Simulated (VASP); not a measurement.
# CuAs (F-43m) in VASP: single point with PBE+U

Aim: the single point of CuAs with PBE+U.

Program: VASP 6.6.1. These are calculated values, not measurements. Logs are shortened: lines on timing, memory, paths and dates and some standing lists are left out, and cuts for length are marked.

**1. The cell of the first run**

Symmetry: F-43m, No. 216, cubic system. Conventional cell: a = 5.493 Å, b = 5.493 Å, c = 5.493 Å, α = 90.00°, β = 90.00°, γ = 90.00°. Cu (site symmetry -43m) has 4 As at 2.38 Å within 3.1 Å. Within 3.1 Å of As (site symmetry -43m) lie 4 Cu at 2.38 Å.

**2. Single point, PBE+U, collinear spin**

INCAR reads:

```
SYSTEM = CuAs
PREC = Accurate
ENCUT = 820
EDIFF = 1E-6
ISMEAR = -1
SIGMA = 0.1
LREAL = .FALSE.
LASPH = .TRUE.
NELM = 200
ALGO = Normal
ISIF = 2
LWAVE = .FALSE.
LCHARG = .TRUE.
ISPIN = 2
MAGMOM = 2 0
LORBIT = 11
LMAXMIX = 4
LDAU = .TRUE.
LDAUTYPE = 2
LDAUL = 2 -1
LDAUU = 6.46 0
LDAUJ = 0 0
LDAUPRINT = 1
GGA = PE
LELF = .TRUE.
LVHAR = .TRUE.
NBANDS = 28
GGA_COMPAT = .FALSE.
```

KPOINTS reads:

```
Automatic mesh
0
G
  8 8 8
  0 0 0
```

POSCAR reads:

```
CuAs
1.0
    0.0000000000      2.7462613641      2.7462613641
    2.7462613641      0.0000000000      2.7462613641
    2.7462613641      2.7462613641      0.0000000000
Cu As
1 1
Direct
    0.0000000000      0.0000000000      0.0000000000
    0.2500000000      0.2500000000      0.2500000000
```

Potentials or basis: VASP PAW PBE potentials, release 64 (Cu_sv_GW, As_d).

The run is started by

```sh
> cat potpaw_PBE.64/Cu_sv_GW/POTCAR potpaw_PBE.64/As_d/POTCAR > POTCAR
> mpirun -np 1 vasp_std > vasp.out
```

OUTCAR:

```text
SYSTEM = CuAs
   PREC = Accurate
   ENCUT = 820
   EDIFF = 1E-6
   ISMEAR = -1
   LREAL = .FALSE.
   LASPH = .TRUE.
   NELM = 200
   ISIF = 2
   ISPIN = 2
   LORBIT = 11
   GGA = PE

 ion  position               nearest neighbor table
   1  0.000  0.000  0.000-   2 2.38   2 2.38   2 2.38   2 2.38
   2  0.250  0.250  0.250-   1 2.38   1 2.38   1 2.38   1 2.38

  LATTYP: Found a face centered cubic cell.
 ALAT       =     5.4925227282

  Lattice vectors:

 A1 = (   0.0000000000,   2.7462613641,   2.7462613641)
 A2 = (   2.7462613641,   0.0000000000,   2.7462613641)
 A3 = (   2.7462613641,   2.7462613641,   0.0000000000)

Analysis of symmetry for initial positions (statically):
=====================================================================
 Subroutine PRICEL returns:
 Original cell was already a primitive cell.

 Routine SETGRP: Setting up the symmetry group for a
 face centered cubic supercell.

 Subroutine GETGRP returns: Found 24 space group operations
 (whereof 24 operations were pure point group operations)
 out of a pool of 48 trial point group operations.

The static configuration has the point symmetry T_d .

Analysis of symmetry for dynamics (positions and initial velocities):
=====================================================================
 Subroutine PRICEL returns:
 Original cell was already a primitive cell.

 Routine SETGRP: Setting up the symmetry group for a
 face centered cubic supercell.

 Subroutine GETGRP returns: Found 24 space group operations
 (whereof 24 operations were pure point group operations)
 out of a pool of 48 trial point group operations.

The dynamic configuration has the point symmetry T_d .

Analysis of structural, dynamic, and magnetic symmetry:
=====================================================================
 Subroutine PRICEL returns:
 Original cell was already a primitive cell.

 Routine SETGRP: Setting up the symmetry group for a
 face centered cubic supercell.

 Subroutine GETGRP returns: Found 24 space group operations
 (whereof 24 operations were pure point group operations)
 out of a pool of 48 trial point group operations.

The overall configuration has the point symmetry T_d .

 Subroutine INISYM returns: Found 24 space group operations
 (whereof 24 operations are pure point group operations),
 and found     1 'primitive' translations

----------------------------------------------------------------------------------------

                                     Primitive cell

  volume of cell :      41.4243

  direct lattice vectors                    reciprocal lattice vectors
     0.000000000  2.746261364  2.746261364    -0.182065701  0.182065701  0.182065701
     2.746261364  0.000000000  2.746261364     0.182065701 -0.182065701  0.182065701
     2.746261364  2.746261364  0.000000000     0.182065701  0.182065701 -0.182065701

  length of vectors
     3.883800067  3.883800067  3.883800067     0.315347044  0.315347044  0.315347044

  position of ions in fractional coordinates (direct lattice)
     0.000000000  0.000000000  0.000000000
     0.250000000  0.250000000  0.250000000

  ion indices of the primitive-cell ions
   primitive index   ion index
                 1           1
                 2           2

[... 63 lines left out ...]
   ISTART =      0    job   : 0-new  1-cont  2-samecut
   ICHARG =      2    charge: 1-file 2-atom 10-const
   ISPIN  =      2    spin polarized calculation?
   LNONCOLLINEAR =      F non collinear calculations
   LSORBIT =      F    spin-orbit coupling
   LASPH  =      T    aspherical Exc in radial PAW
   ENCUT  =  820.0 eV  60.27 Ry    7.76 a.u.   9.07  9.07  9.07*2*pi/ulx,y,z
   NELM   =    200;   NELMIN=  2; NELMDL= -5     # of ELM steps
   EDIFF  = 0.1E-05   stopping-criterion for ELM
   LREAL  =      F    real-space projection
[... 7 lines left out ...]
   TEBEG  =    0.0;   TEEND  =   0.0 temperature during run
   PSTRESS=    0.0 pullay stress
   NELECT =      34.0000    total number of electrons
   NUPDOWN=      -1.0000    fix difference up-down
   EMIN   =  10.00;   EMAX   =-10.00  energy-range for DOS
   EFERMI =   0.00;   METHOD = LEGACY
   ISMEAR =    -1;   SIGMA  =   0.10  broadening in eV -4-tet -1-fermi 0-gaus
   EFERMI_NEDOS =   21; number of points for ismear=-14 and -15
   IALGO  =     38    algorithm
   IMIX   =      4    mixing-type and parameters
     AMIX     =   0.40;   BMIX     =  1.00
     AMIX_MAG =   1.60;   BMIX_MAG =  1.00
  volume/ion in A,a.u.               =      20.71       139.77
  Fermi-wavevector in a.u.,A,eV,Ry     =   1.532790  2.896553 31.966134  2.349445
  Thomas-Fermi vector in A             =   2.639947
   LORBIT       =     11    0 simple, 1 ext, 2 COOP (PROOUT), +10 PAW based schemes
 LDA+U is selected, type is set to LDAUTYPE =  2
   angular momentum for each species LDAUL =     2   -1
   U (eV)           for each species LDAUU =   6.5  0.0
   J (eV)           for each species LDAUJ =   0.0  0.0
   GGA     = PE    functional components
   LHFCALC =     F    Hartree Fock is set to
   AEXX    =    0.0000 exact exchange contribution
   IVDW    =     0    specifies the selected vdW correction
   LEPSILON=     F    determine dielectric tensor
   LRPA    =     F    only Hartree local field effects (RPA)
 spin polarized calculation
  energy-cutoff  :      820.00
  volume of cell :       41.42
 maximum number of plane-waves:      2229
   NGX = 19   NGY = 19   NGZ = 19

 number of electron      34.0000006 magnetization      -0.0010929

atom =   1  type =  1  l = 2

 onsite density matrix

spin component  1

  0.8959 -0.0000 -0.0000 -0.0000 -0.0000
 -0.0000  0.8959 -0.0000 -0.0000  0.0000
 -0.0000 -0.0000  0.9239 -0.0000  0.0000
 -0.0000 -0.0000 -0.0000  0.8959 -0.0000
 -0.0000  0.0000  0.0000 -0.0000  0.9239

spin component  2

  0.8958 -0.0000 -0.0000 -0.0000 -0.0000
 -0.0000  0.8958 -0.0000 -0.0000  0.0000
 -0.0000 -0.0000  0.9238 -0.0000  0.0000
 -0.0000 -0.0000 -0.0000  0.8958 -0.0000
 -0.0000  0.0000  0.0000 -0.0000  0.9238

 occupancies and eigenvectors

  o =  0.8958  v =  0.0000  0.0000  0.0000  0.0000  0.0000  0.0000 -0.8702  0.0000 -0.4926 -0.0000      0.0000  0.0000  0.0000  0.0000  0.0000  0.0000  0.0000  0.0000  0.0000  0.0000
  o =  0.8958  v =  0.0000  0.0000  0.0000  0.0000  0.0000  1.0000  0.0000  0.0000  0.0000  0.0000      0.0000  0.0000  0.0000  0.0000  0.0000  0.0000  0.0000  0.0000  0.0000  0.0000
  o =  0.8958  v =  0.0000  0.0000  0.0000  0.0000  0.0000  0.0000 -0.4926  0.0000  0.8702 -0.0000      0.0000  0.0000  0.0000  0.0000  0.0000  0.0000  0.0000  0.0000  0.0000  0.0000
  o =  0.8959  v =  0.0000  0.8299 -0.0000  0.5580 -0.0000  0.0000  0.0000  0.0000  0.0000  0.0000      0.0000  0.0000  0.0000  0.0000  0.0000  0.0000  0.0000  0.0000  0.0000  0.0000
  o =  0.8959  v =  0.0000 -0.5580 -0.0000  0.8299  0.0000  0.0000  0.0000  0.0000  0.0000  0.0000      0.0000  0.0000  0.0000  0.0000  0.0000  0.0000  0.0000  0.0000  0.0000  0.0000
  o =  0.8959  v =  1.0000  0.0000  0.0000  0.0000  0.0000  0.0000  0.0000  0.0000  0.0000  0.0000      0.0000  0.0000  0.0000  0.0000  0.0000  0.0000  0.0000  0.0000  0.0000  0.0000
  o =  0.9238  v =  0.0000  0.0000  0.0000  0.0000  0.0000  0.0000 -0.0000 -0.9995 -0.0000 -0.0331      0.0000  0.0000  0.0000  0.0000  0.0000  0.0000  0.0000  0.0000  0.0000  0.0000
  o =  0.9238  v =  0.0000  0.0000  0.0000  0.0000  0.0000  0.0000 -0.0000 -0.0331  0.0000  0.9995      0.0000  0.0000  0.0000  0.0000  0.0000  0.0000  0.0000  0.0000  0.0000  0.0000
  o =  0.9239  v =  0.0000 -0.0000 -0.9984 -0.0000  0.0563  0.0000  0.0000  0.0000  0.0000  0.0000      0.0000  0.0000  0.0000  0.0000  0.0000  0.0000  0.0000  0.0000  0.0000  0.0000
  o =  0.9239  v =  0.0000  0.0000  0.0563  0.0000  0.9984  0.0000  0.0000  0.0000  0.0000  0.0000      0.0000  0.0000  0.0000  0.0000  0.0000  0.0000  0.0000  0.0000  0.0000  0.0000

 number of electron      34.0000006 magnetization       0.0007456

 Free energy of the ion-electron system (eV)
  ---------------------------------------------------
  ext. energy  EPLUGINS =         0.00000000
  ---------------------------------------------------
  free energy    TOTEN  =        -4.93858843 eV

  energy without entropy =       -4.89128939  energy(sigma->0) =       -4.91493891

 E-fermi :   2.3944     XC(G=0): -10.2674

 val. band max:        2.3231939442   @ k =  -0.1250   0.1250   0.0000
 cond. band min:       2.3973435805   @ k =   0.5000   0.2500   0.0000
 fundamental gap:      0.0741496363
 Fermi energy:         2.3944081163

 spin component 1

 k-point     1 :       0.0000    0.0000    0.0000
  band No.  band energies     occupation
      1    -108.5529      1.00000
      2     -65.9760      1.00000
      3     -65.9760      1.00000
      4     -65.9760      1.00000
      5     -32.9269      1.00000
      6     -32.9269      1.00000
[... 1481 lines left out ...]
     27      21.7282      0.00000
     28      22.7569      0.00000

 [... further k-points ...]

------------------------ aborting loop because EDIFF is reached ----------------------------------------

  FORCE on cell =-STRESS in cart. coord.  units (eV):
  Direction    XX          YY          ZZ          XY          YZ          ZX
  --------------------------------------------------------------------------------------
  -------------------------------------------------------------------------------------
  Total       -0.2866774     -0.2866774     -0.2866774      0.0000000      0.0000000      0.0000000
  in kB      -11.0878799    -11.0878799    -11.0878799      0.0000000      0.0000000      0.0000000
  external PRESSURE =     -11.0878799 kB  Pullay stress =       0.0000000 kB

 VOLUME and BASIS-vectors are now :
 -----------------------------------------------------------------------------
  energy-cutoff  :      820.00
  volume of cell :       41.42
      direct lattice vectors                 reciprocal lattice vectors
     0.000000000  2.746261364  2.746261364    -0.182065701  0.182065701  0.182065701
     2.746261364  0.000000000  2.746261364     0.182065701 -0.182065701  0.182065701
     2.746261364  2.746261364  0.000000000     0.182065701  0.182065701 -0.182065701

 POSITION                                       TOTAL-FORCE (eV/Angst)
 -----------------------------------------------------------------------------------
      0.00000      0.00000      0.00000         0.000000      0.000000      0.000000
      1.37313      1.37313      1.37313        -0.000000     -0.000000     -0.000000
 -----------------------------------------------------------------------------------
    total drift:                                0.000000      0.000000     -0.000000

  FREE ENERGIE OF THE ION-ELECTRON SYSTEM (eV)
  ---------------------------------------------------
  free  energy   TOTEN  =        -4.9385884260 eV

  energy  without entropy=       -4.8912893855  energy(sigma->0) =       -4.91493891

 total charge

# of ion       s       p       d       f       tot
--------------------------------------------------
    1        2.299   6.338   9.042   0.003  17.681
    2        1.502   1.908  10.061   0.000  13.471
--------------------------------------------------
tot          3.801   8.246  19.103   0.003  31.152

 magnetization (x)

# of ion       s       p       d       f       tot
--------------------------------------------------
    1        0.000   0.000   0.000  -0.000   0.000
    2        0.000   0.000  -0.000   0.000   0.000
--------------------------------------------------
tot          0.000   0.000   0.000  -0.000   0.000
```

Run time: 2.1 min. Hardware: 1 thread of AMD EPYC 7R43 (Zen 3), shared host; peak memory 0.29 GiB.

Results:

```yaml
Free_energy: -4.9386 eV
Pressure: -1.1 GPa
Band_gap_on_the_k_mesh: zero (filled and empty bands overlap)
Net_moment: 0.00 μB per cell
Valence_electrons_inside_the_program's_atomic_spheres: Cu 17.68; As 13.47
```

Eigenvalues of the final occupation matrices:
| site | spin | trace | eigenvalues |
| --- | --- | --- | --- |
| site 1 d | 1 | 4.54 | 0.90 0.90 0.90 0.92 0.92 |
| site 1 d | 2 | 4.54 | 0.90 0.90 0.90 0.92 0.92 |

Caveat: the U is typed as a test and isn't derived for this compound.

The gap in the log of VASP goes by the Fermi energy; the results here count the filled bands.